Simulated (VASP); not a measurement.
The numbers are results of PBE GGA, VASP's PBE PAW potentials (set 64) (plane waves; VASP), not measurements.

The input files of a VASP run:

**KPOINTS**
```
Automatic mesh
0
Gamma
12 12 10
0 0 0
```

INCAR:
```
! general
SYSTEM  = AlB2
PREC    = Accurate
ENCUT   = 620
LREAL   = .FALSE.
LASPH   = .TRUE.   ! aspherical one-centre terms

! electronic loop
EDIFF   = 1E-6   ! SCF stop (eV)
NELM    = 100   ! most electronic steps
ALGO    = Normal   ! blocked Davidson

! smearing
ISMEAR  = 1
SIGMA   = 0.1   ! width (eV)

! functional
GGA     = PE   ! PBE

! ions
IBRION  = 2
NSW     = 40   ! most ionic steps
ISIF    = 3   ! ions, shape and volume
EDIFFG  = -0.02   ! ionic stop
PSTRESS = 100   ! kbar

! output
LWAVE   = .FALSE.
LCHARG  = .FALSE.
```

File POSCAR:
```
AlB2
1.0
  1.4815846364  -2.5661793758   0.0000000000
  1.4815846364   2.5661793758   0.0000000000
  0.0000000000   0.0000000000   3.2201802157
Al B
1 2
direct
  0.0000000000   0.0000000000   0.0000000000
  0.3333330000   0.6666670000   0.5000000000
  0.6666670000   0.3333330000   0.5000000000
```

POTCAR, in this order: Al B (PBE.64 set). Program: vasp_std.

The run wrote:

### OSZICAR
```
       N       E                     dE             d eps       ncg     rms          rms(c)
DAV:   1     0.121904655831E+02    0.12190E+02   -0.44112E+03  1864   0.103E+03
DAV:   2    -0.184401298208E+02   -0.30631E+02   -0.29256E+02  2624   0.141E+02
DAV:   3    -0.188937749744E+02   -0.45365E+00   -0.43864E+00  2504   0.198E+01
DAV:   4    -0.188951133580E+02   -0.13384E-02   -0.13384E-02  2792   0.831E-01
DAV:   5    -0.188951142719E+02   -0.91397E-06   -0.91422E-06  2608   0.188E-02    0.576E+00
DAV:   6    -0.174588559057E+02    0.14363E+01   -0.30687E+00  2064   0.106E+01    0.269E+00
DAV:   7    -0.172516821080E+02    0.20717E+00   -0.97161E-01  2376   0.595E+00    0.938E-01
DAV:   8    -0.172487365442E+02    0.29456E-02   -0.11720E-02  2120   0.127E+00    0.174E-01
DAV:   9    -0.172487070773E+02    0.29467E-04   -0.23003E-04  2920   0.134E-01    0.804E-02
DAV:  10    -0.172487110175E+02   -0.39403E-05   -0.54122E-06  2344   0.244E-02    0.154E-02
DAV:  11    -0.172487114656E+02   -0.44808E-06   -0.39923E-07  1832   0.731E-03
   1 F= -.15720396E+02 E0= -.15720587E+02  d E =-.157204E+02
       N       E                     dE             d eps       ncg     rms          rms(c)
DAV:   1    -0.172532102735E+02   -0.44993E-02   -0.15165E-02  2640   0.117E+00    0.765E-02
DAV:   2    -0.172529621769E+02    0.24810E-03   -0.57249E-04  2248   0.177E-01    0.387E-02
DAV:   3    -0.172529060790E+02    0.56098E-04   -0.24857E-04  2368   0.985E-02    0.113E-02
DAV:   4    -0.172529038370E+02    0.22420E-05   -0.69311E-06  2176   0.240E-02    0.375E-03
DAV:   5    -0.172529034798E+02    0.35713E-06   -0.36464E-07  1568   0.460E-03
   2 F= -.15720477E+02 E0= -.15720631E+02  d E =-.815426E-04
       N       E                     dE             d eps       ncg     rms          rms(c)
DAV:   1    -0.172513196259E+02    0.15842E-02   -0.33537E-03  2592   0.552E-01    0.361E-02
DAV:   2    -0.172512654610E+02    0.54165E-04   -0.12791E-04  2256   0.836E-02    0.182E-02
DAV:   3    -0.172512544535E+02    0.11007E-04   -0.55676E-05  2312   0.466E-02    0.530E-03
DAV:   4    -0.172512545426E+02   -0.89110E-07   -0.15521E-06  1784   0.114E-02
   3 F= -.15720758E+02 E0= -.15720932E+02  d E =-.362166E-03
```

### OUTCAR
```
------------------------ aborting loop because EDIFF is reached ----------------------------------------
  FORCE on cell =-STRESS in cart. coord.  units (eV):
  Direction    XX          YY          ZZ          XY          YZ          ZX
  --------------------------------------------------------------------------------------
  Total        1.5138738      1.5138732      1.4961770      0.0000000      0.0000000      0.0000000
  in kB       98.9138942     98.9138553     97.7576180      0.0000000      0.0000000      0.0000000
  external PRESSURE =      -1.4715442 kB  Pullay stress =     100.0000000 kB
  volume of cell :       24.52
      direct lattice vectors                 reciprocal lattice vectors
     1.483712635 -2.569865163  0.000000000     0.336992480 -0.194562737 -0.000000000
     1.483712635  2.569865163  0.000000000     0.336992480  0.194562737 -0.000000000
     0.000000000  0.000000000  3.215531875     0.000000000  0.000000000  0.310990542
 POSITION                                       TOTAL-FORCE (eV/Angst)
 -----------------------------------------------------------------------------------
      0.00000     -0.00000      0.00000        -0.000000      0.000000      0.000000
      1.48371      0.85662      1.60777         0.000000      0.000000      0.000000
      1.48371     -0.85662      1.60777        -0.000000     -0.000000      0.000000
 -----------------------------------------------------------------------------------
    total drift:                                0.000000     -0.000000      0.000000
  FREE ENERGIE OF THE ION-ELECTRON SYSTEM (eV)
  ---------------------------------------------------
  free  energy   TOTEN  =       -17.2512545426 eV

  energy  without entropy=      -17.2517769532  energy(sigma->0) =      -17.25142868
  enthalpy is  TOTEN    =       -15.7207579589 eV   P V=        1.5304965837

 reached required accuracy - stopping structural energy minimisation
```
(Selected blocks of OUTCAR.)

File CONTCAR:
```
AlB2
   1.00000000000000
     1.4837126350482241   -2.5698651626986706    0.0000000000000000
     1.4837126350482241    2.5698651626986706    0.0000000000000000
     0.0000000000000000    0.0000000000000000    3.2155318753869904
  Al              B
     1     2
Direct
     0.0000000000000000    0.0000000000000000    0.0000000000000000
     0.3333330000000032    0.6666669999999968    0.5000000000000000
     0.6666669999999968    0.3333330000000032    0.5000000000000000
```

The compound is AlB2 in the AlB2 type structure. This run relaxes it under an external pressure of 10 GPa. Symmetry was kept, so distortions that lower it aren't found. The electron count is odd and the run is not spin-polarised, which forces a metal.
